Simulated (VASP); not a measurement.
Input of a VASP 6.6.1 run:

Contents of INCAR:

```
PREC = Accurate
ENCUT = 400
EDIFF = 1E-6
ISMEAR = 0
SIGMA = 0.05
LREAL = Auto
LASPH = T
NELM = 80
ALGO = Fast
ISIF = 2
LWAVE = F
LCHARG = F
GGA = PE
IVDW = 12
NBANDS = 112
ISYM = 0
```

Contents of KPOINTS:

```
Automatic mesh
0
Gamma
  3 2 1
```

File POSCAR:

```
Si20H3C20N
1.0
    6.1659711319      0.0000000000      0.0000000000
    0.0000000000      8.7200000000      0.0000000000
    0.0000000000      0.0000000000     21.6659711319
Si C N H
20 20 1 3
Direct
    0.0000000000      0.0000000000      0.1153883195
    0.7500000000      0.2500000000      0.1865364243
    0.2500000000      0.2500000000      0.1865364243
    0.5000000000      0.0000000000      0.1153883195
    0.5000000000      0.0000000000      0.2576845290
    0.2500000000      0.2500000000      0.3288326337
    0.7500000000      0.2500000000      0.3288326337
    1.0000000000      0.0000000000      0.2576845290
    1.0000000000      0.0000000000      0.3999807384
    0.5000000000      0.0000000000      0.3999807384
    0.0000000000      0.5000000000      0.1153883195
    0.7500000000      0.7500000000      0.1865364243
    0.2500000000      0.7500000000      0.1865364243
    0.5000000000      0.5000000000      0.1153883195
    0.5000000000      0.5000000000      0.2576845290
    0.2500000000      0.7500000000      0.3288326337
    0.7500000000      0.7500000000      0.3288326337
    1.0000000000      0.5000000000      0.2576845290
    1.0000000000      0.5000000000      0.3999807384
    0.5000000000      0.5000000000      0.3999807384
    0.0000000000      0.3750000000      0.1865364243
    0.5000000000      0.3750000000      0.1865364243
    0.7500000000      0.1250000000      0.1153883195
    0.2500000000      0.1250000000      0.1153883195
    0.5000000000      0.3750000000      0.3288326337
    1.0000000000      0.3750000000      0.3288326337
    0.2500000000      0.1250000000      0.2576845290
    0.7500000000      0.1250000000      0.2576845290
    0.7500000000      0.1250000000      0.3999807384
    0.2500000000      0.1250000000      0.3999807384
    0.0000000000      0.8750000000      0.1865364243
    0.5000000000      0.8750000000      0.1865364243
    0.7500000000      0.6250000000      0.1153883195
    0.2500000000      0.6250000000      0.1153883195
    0.5000000000      0.8750000000      0.3288326337
    1.0000000000      0.8750000000      0.3288326337
    0.2500000000      0.6250000000      0.2576845290
    0.7500000000      0.6250000000      0.2576845290
    0.7500000000      0.6250000000      0.3999807384
    0.2500000000      0.6250000000      0.3999807384
    0.5000000000      0.5000000000      0.4839834350
    0.3862271383      0.4240201151      0.4981594697
    0.6462649124      0.4606547119      0.4981597066
    0.2500000000      0.6250000000      0.4493669392
```

Potentials or basis: VASP PAW PBE potentials, release 64 (Si, C, N, H).

Launch:

```sh
$ cat potpaw_PBE.64/Si/POTCAR potpaw_PBE.64/C/POTCAR potpaw_PBE.64/N/POTCAR potpaw_PBE.64/H/POTCAR > POTCAR
$ mpirun -np 8 vasp_std > vasp.out
```

Question: Estimate the largest force.

Answer: 3.473 eV/Å.

Question: What does it give for the band gap on the k mesh?

Answer: None (metal or under the smearing width).

Question: Estimate the dispersion energy per atom.

Answer: -0.213 eV.

Forces in eV/Å, atoms in the order of the input:
```
Si   0.019  2.763  1.563
Si  -0.015 -0.395 -0.845
Si   0.021 -0.428 -0.849
Si  -0.032  2.782  1.568
Si  -0.028  0.779 -0.073
Si   0.025 -0.294  0.826
Si  -0.011 -0.270  0.918
Si   0.022  0.712  0.038
Si  -0.269  2.953 -1.723
Si   0.278  3.076 -1.588
Si  -0.035  2.916  1.722
Si  -0.016 -0.470 -0.852
Si  -0.014 -0.400 -0.903
Si   0.074  2.918  1.722
Si   0.083  0.514  0.045
Si  -0.379  0.027  0.534
Si   0.533 -0.418  1.091
Si  -0.106  0.633  0.015
Si  -1.252  1.918 -2.280
Si   0.869  2.048  1.232
C    0.002 -0.867 -0.345
C   -0.002 -0.873 -0.398
C    0.011 -1.837 -0.407
C    0.006 -1.810 -0.426
C   -0.072 -0.670  0.245
C   -0.061 -0.711  0.163
C   -0.005 -0.085  0.028
C   -0.001 -0.107  0.026
C   -0.023 -1.924  0.279
C    0.019 -2.090  0.460
C    0.009 -0.866 -0.241
C   -0.005 -0.875 -0.248
C   -0.024 -1.922 -0.518
C   -0.030 -1.828 -0.451
C   -0.088 -1.064  0.452
C    0.077 -0.779  0.144
C    0.012 -0.121  0.417
C   -0.062 -0.063 -0.051
C    0.833 -1.043 -0.962
C   -0.599 -1.819 -1.205
N   -0.006 -1.196 -1.352
H   -0.450 -0.571  0.705
H    0.429 -0.251  0.496
H    0.264  2.006  1.030
```

Caveat: the k mesh is coarse (spacing up to 0.36 Å⁻¹), so the values aren't converged.

Timing: the PBE+D3(BJ) single point behind this (44 atoms in its input) needed 3.6 min of wall time on 8 MPI ranks of Intel Xeon Platinum 8259CL (Skylake/Cascade Lake). The host was shared with other jobs.
